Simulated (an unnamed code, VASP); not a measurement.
# SnGe in two plane-wave programs, part 2 of 2

One calculation is typed for both programs; each brings its own data sets. How far apart do they land? The cell is generated by rule, not measured, and may not be a known phase. The cell is taken from a series of runs on this material, whose earlier steps may have relaxed, scaled, displaced or heated it; both programs get it as it stands.

VASP 6.6.1 and the unnamed code.

So far: The starting structure; VASP: relaxation of cell and atoms, LDA.

The structure was built from a prototype and need not be the compound's stable phase.

### 3. The unnamed code: relaxation of cell and atoms, LDA

Level of this step: the unnamed code beside VASP: Kohn-Sham DFT, plane waves, LDA (unnamed code).

The unnamed code runs on its PAW soft_1 files.

The same cell, functional (in two slightly different forms), mesh and smearing now go to the unnamed code, which takes its cutoff from its data sets.

Input file input.yaml:

```yaml
crystal:
  lattice:
    - [4.29567, 0.0, 0.0]
    - [0.0, 4.29567, 0.0]
    - [0.0, 0.0, 12.15]
  atoms:
    - { symbol: Ge, position: [0.0, 0.0, 0.0] }
    - { symbol: Ge, position: [0.5, 0.0, 0.125] }
    - { symbol: Ge, position: [0.5, 0.5, 0.25] }
    - { symbol: Ge, position: [0.0, 0.5, 0.375] }
    - { symbol: Sn, position: [0.0, 0.0, 0.5] }
    - { symbol: Sn, position: [0.5, 0.0, 0.625] }
    - { symbol: Sn, position: [0.5, 0.5, 0.75] }
    - { symbol: Sn, position: [0.0, 0.5, 0.875] }
kpoints:
  mp_grid: { grid: [8, 8, 3] }
hamiltonian:
  xc: lda
  pseudopotentials: { kind: paw, paw: { folder: soft_1 }, xc_functional: pbe }
scf:
  occupations: { method: gaussian, width: 0.02 }
output:
  forces: true
  stress: true
  eigenvalues: true
relax:
  adjacent_minimum: "off"
  f_tol: 0.004
  max_steps: 80
  cell: { stress_tol: 0.04 }
```

Launch:

```bash
> dft run input.yaml --threads 8 --pin off --max-ram 20480MiB --backend cpu --events-out ev --progress --plain --runs-dir out
```

Numbers of over 12 decimals in the logs are rounded to 6 here.

Output:

```text
Engine: dft, aarch64-unknown-linux-gnu
Pseudopotentials: kind: paw
Pseudopotential: Ge, paw, valence charge 14, recommended cutoff 420 eV (normal), soft_1/Ge.paw
Pseudopotential: Sn, paw, valence charge 14, recommended cutoff 420 eV (normal), soft_1/Sn.paw
Functional definition: SPW92
  exchange = slater_x
  correlation = pw_c
Crystal: 8 atoms, lattice volume = 224.201 Å³
Basis set: ecut = 420 eV, 4361 PW (Γ)
Bands: 68, of which v1, the nominal top of the filled ones, is band 56 counted from 1 (55 counted from 0)
Symmetry: 8 space group operations
Space group: Pmma (ITA 51), of the structure as read, at distance tolerance 6.1e-5 Å
k-points: 50 of 192
Non-local potential: Ge, projectors of the file, l = 0: 2, l = 1: 2, l = 2: 3, l = 3: 1
Non-local potential: Sn, projectors of the file, l = 0: 2, l = 1: 2, l = 2: 2, l = 3: 1
PAW form: soft (Blöchl's): semilocal exchange-correlation on the pseudo side does not see the compensation charge
PAW frozen core: Ge, regenerated for the run's functional, and the local potential with it (the file was generated under x = pbe(κ = 0.804, μ = 0.219515), c = pbe(β = 0.066725))
PAW frozen core: Sn, regenerated for the run's functional, and the local potential with it (the file was generated under x = pbe(κ = 0.804, μ = 0.219515), c = pbe(β = 0.066725))
PAW one-centre angular grid: Ge, 590 points (default); XC on 64 Gauss nodes
PAW one-centre angular grid: Sn, 590 points (default); XC on 64 Gauss nodes
Initial density: superposition of atomic densities (chi_scale 0.1, normalization cell, long waves kept (reshape's long-wave potential 0.27 eV rms))
Initial wavefunctions: pseudopotential atomic-orbital guess
Functional: x = slater, c = lda
SCF iter   1: F=—  HF=-40380.446285 eV  |F-HF|=—  |Δ(HF+E_count)|=         —  Δρ=2.76e-2  dr2=2.38e0  ethr=3.10e-3  ⟨swp⟩=6.3  Hψ=13896  notcnv=0  defer=2
preconditioner: auto → Resta (q_TF=auto, 2.430 Å⁻¹)  ε∞=2.6  [insulator: Δε(μ)=0.036 eV  Ē_g=20.887 eV  σ=0.020 eV  W_gap=0.76  n_scr=56 (ndim 8)  ℏωp=26.2 eV  f_vac=0.005  D(μ)=1.25/eV (n_scr^D=2)  ε∞_Penn≈2.6]
SCF iter   2: F=—  HF=-40380.003684 eV  |F-HF|=—  |Δ(HF+E_count)|=   4.43e-1  Δρ=1.53e-2  dr2=5.96e-1  ethr=2.13e-3  ⟨swp⟩=2.0  Hψ=4228  notcnv=0  defer=303
SCF iter   3: F=—  HF=-40379.856799 eV  |F-HF|=—  |Δ(HF+E_count)|=   1.47e-1  Δρ=2.62e-3  dr2=4.45e-2  ethr=5.33e-4  ⟨swp⟩=2.1  Hψ=4189  notcnv=0  defer=306
SCF iter   4: F=—  HF=-40379.849404 eV  |F-HF|=—  |Δ(HF+E_count)|=   7.40e-3  Δρ=9.39e-4  dr2=2.46e-3  ethr=3.98e-5  ⟨swp⟩=2.5  Hψ=6242  notcnv=0  defer=306
SCF iter   5: F=—  HF=-40379.848944 eV  |F-HF|=—  |Δ(HF+E_count)|=   4.60e-4  Δρ=3.71e-4  dr2=3.75e-4  ethr=2.19e-6  ⟨swp⟩=2.0  Hψ=6050  notcnv=0  defer=306
SCF iter   6: F=—  HF=-40379.849016 eV  |F-HF|=—  |Δ(HF+E_count)|=   7.21e-5  Δρ=7.01e-5  dr2=3.25e-5  ethr=3.35e-7  ⟨swp⟩=2.0  Hψ=5894  notcnv=0  defer=306
SCF iter   7: F=—  HF=-40379.849031 eV  |F-HF|=—  |Δ(HF+E_count)|=   1.47e-5  Δρ=2.92e-5  dr2=1.06e-6  ethr=2.90e-8  ⟨swp⟩=3.0  Hψ=6233  notcnv=0  defer=306
SCF iter   8: F=-40379.849031 eV  HF=-40379.849031 eV  |F-HF|=6.85e-8  |Δ(HF+E_count)|=   5.83e-7  Δρ=5.74e-6  dr2=9.73e-8  ethr=8.93e-11  ⟨swp⟩=12.4  Hψ=18032  notcnv=0
SCF 1 converged in 8 iterations: F = -40379.849031 eV  dr2 = 9.73e-8
  greatest PAW one-centre occupation: 0.998 electrons in one spin orbital (limit 2), on the Ge atom at site 2 (counted from 0), in its partial waves of l = 2
relax step   1: F+E_penalty+E_count = -40379.84903115 eV  Δ(F+E_penalty+E_count) = +0.000e0 eV  max|allowed force component| = 1.530e0 eV/Å  Δτ_max = 0.0000 Å  P = +1.356 GPa  Ω = 224.201 Å³  (8 SCF iters, dr2 threshold 1.00e-7 eV, accepted)
[...]
relax step   5: F+E_penalty+E_count = -40380.63956402 eV  Δ(F+E_penalty+E_count) = -4.489e-4 eV  max|allowed force component| = 8.402e-3 eV/Å  Δτ_max = 0.0027 Å  P = +0.024 GPa  Ω = 222.690 Å³  energy of the carried Pulay correction = +1.427e-4 eV  (5 SCF iters, dr2 threshold 7.31e-8 eV, accepted)
[...]
relax step   6: F+E_penalty+E_count = -40380.63959868 eV  Δ(F+E_penalty+E_count) = -3.466e-5 eV  max|allowed force component| = 2.539e-3 eV/Å  Δτ_max = 0.0009 Å  P = -0.001 GPa  Ω = 222.788 Å³  energy of the carried Pulay correction = +1.334e-4 eV  (5 SCF iters, dr2 threshold 6.66e-9 eV, accepted)
[...]
relax step   7: F+E_penalty+E_count = -40380.63945030 eV  Δ(F+E_penalty+E_count) = +1.484e-4 eV  max|allowed force component| = 2.564e-3 eV/Å  Δτ_max = 0.0000 Å  P = -0.000 GPa  Ω = 222.788 Å³  stress off target by 6.13e-3 GPa  SCF on the basis re-selected at this cell (its energy is not comparable with the rows above)  (5 SCF iters)
basis re-selected at this cell: Δ(F+E_penalty+E_count) = +1.484e-4 eV, ΔP = +0.001 GPa vs the last step (what re-selecting the basis moved, of the pressure what is left beyond the Pulay correction that the steps carried, after the strain that the cell walked since its last selection, with what the two solves' SCF thresholds leave and, on support functions, any second-order correction that the steps lacked; it is no m [...]
SCF converged after 5 iterations
Free energy (F): -40380.639450 eV
Harris-Foulkes:  -40380.639450 eV  (|F-HF|=1.46e-11)
Internal energy: -40380.639150 eV  (E = F + TS)
E sigma→0 (E₀):  -40380.639300 eV
Entropy (-TS):   -0.000301 eV (-0.038 meV/atom)
Fermi energy:    8.010835 eV
--- Per-component energies (eV) ---
  E_band       = -1113.930617
  E_kinetic    = 1052.051144
  E_local      = -14808.127604  (includes V_loc(G=0)·N_el)
  E_nonlocal   = 1479.150529
  E_hartree    = 7115.286240
  E_xc         = -786.367056
  E_vxc        = -587.899873  (∫ρ·V_xc dr)
  E_paw        = -24637.664263  (= ΣΔE_a)
  E_vpaw       = -2479.678285  (= ΣTr[D̂ρ^β])
  E_aug_tail   = 0.001154  (compensation charges beyond the density's cutoff)
  E_ewald      = -9804.302164
  E_core_change = 9.332870  (= ΣΔE_core)
  E_smearing   = -0.000301  (= −TS)
  E_closure    = 0.000000  (closes the sum)
  Σ components = -40380.639450   (vs F -40380.639450, Δ=0.00e0)
--- Forces (eV/Å), atoms counted from 1 ---
  atom   1  Ge     0.00000000    -0.00000000    -0.00256417
  atom   2  Ge    -0.00000000     0.00000000    -0.00085497
  atom   3  Ge     0.00000000    -0.00000000     0.00085497
  atom   4  Ge    -0.00000000     0.00000000     0.00256417
  atom   5  Sn     0.00000000     0.00000000    -0.00074548
  atom   6  Sn     0.00000000     0.00000000    -0.00110539
  atom   7  Sn    -0.00000000    -0.00000000     0.00110539
  atom   8  Sn    -0.00000000    -0.00000000     0.00074548
  max |Σ_I F_I| component: 2.17e-19 eV/Å
--- Stress (GPa, compression-positive) ---
        0.003979      -0.000000      -0.000000
       -0.000000      -0.006133      -0.000000
       -0.000000      -0.000000       0.002138
  P = ⅓ Tr σ = -0.0000 GPa (-0.000 kbar)
--- Band table (eV; the first three rows and the last of 50) ---
  k-point 0: bands = [... 52 lower, 6.7118, 7.3247, 7.9824, 8.1525, 8.2785, 8.3818, 8.3855, 9.3725, ... 8 higher]
  k-point 1: bands = [... 52 lower, 7.0001, 7.0639, 7.7498, 8.0237, 8.2191, 8.3484, 9.0465, 9.5066, ... 8 higher]
  k-point 2: bands = [... 52 lower, 6.2161, 6.7948, 7.5503, 8.3114, 8.6129, 8.6250, 9.1113, 9.9153, ... 8 higher]
  k-point 49: bands = [... 52 lower, 5.1577, 5.1577, 5.1671, 5.1671, 9.2184, 9.2184, 9.2550, 9.2550, ... 8 higher]
--- Relaxed structure (6 steps of the walk, 6 accepted, 1 SCFs on fresh bases) ---
  F+E_penalty+E_count = -40380.63945030 eV   max|allowed force component| = 2.564e-3 eV/Å   (the final SCF, on the basis selected at the relaxed cell)
  cell:  # Å, volume = 222.7875 Å³
    - [4.255006, 0, 0]
    - [0, 4.291172, 0]
    - [0, 0, 12.201545]
  atoms:
    - { symbol: Ge, position: [0, 0, 0.025234] }
    - { symbol: Ge, position: [0.5, 0, 0.133837] }
    - { symbol: Ge, position: [0.5, 0.5, 0.241163] }
    - { symbol: Ge, position: [0, 0.5, 0.349766] }
    - { symbol: Sn, position: [0, 0.0, 0.473745] }
    - { symbol: Sn, position: [0.5, 0, 0.617450] }
    - { symbol: Sn, position: [0.5, 0.5, 0.757550] }
    - { symbol: Sn, position: [0, 0.5, 0.901255] }
```

Elapsed: 46 s, on 8 threads of Arm Neoverse V1, shared host; peak memory 1.2 GiB.

Reading the cycles: dr2 is the Hartree energy of the density residual (eV), the measure of convergence; HF is the Harris–Foulkes estimate of the energy, which meets the free energy F at convergence.

### 4. Side by side

Known differences besides the potentials themselves: the two LDA forms differ slightly; the cutoff is 420 eV in the unnamed code and 500 eV in VASP; VASP's log shows a relativistic correction to its local exchange, the unnamed code's none; the unnamed code adds a Pulay correction to the stress that steers its cell, VASP none. Total energies have different zeros and are not compared.

Compared:

| quantity | unnamed code | VASP | difference |
| --- | --- | --- | --- |
| volume (Å³) | 222.79 | 222.69 | +0.04 % |
| edge a after relaxation, in the typed setting (Å) | 4.255 | 4.279 | -0.57 % |
| edge b after relaxation, in the typed setting (Å) | 4.291 | 4.276 | +0.36 % |
| edge c after relaxation, in the typed setting (Å) | 12.201 | 12.170 | +0.26 % |

### 5. Results

```yaml
difference_in_edge_a_after_relaxation_in_the_typed_setting_relaxation_of_cell_and_atoms_lda: -0.57 %
```

**Reading.** The difference in edge a after relaxation, in the typed setting is -0.57 % (relaxation of cell and atoms, LDA), within the 1.2 % picked in this series as the mark of a large difference, as far as the stopping tolerances let one tell. How closely two codes agree says nothing of how well the functional describes the real material.

[Lines on the potential files, build, host, timing and source positions are cut from VASP's logs without a mark.]

[Logs are printed without paths, hosts, clocks, repeated set-up lines and the standing remarks that a program may print on its own settings, such as how far it seeks lower states.]

[Hosts, paths, dates, database ids (printed as entryN), source tags and the programs' standing remarks are cut or masked in the printed files.]

[VASP runs that did not converge can be left out without a line of their own.]
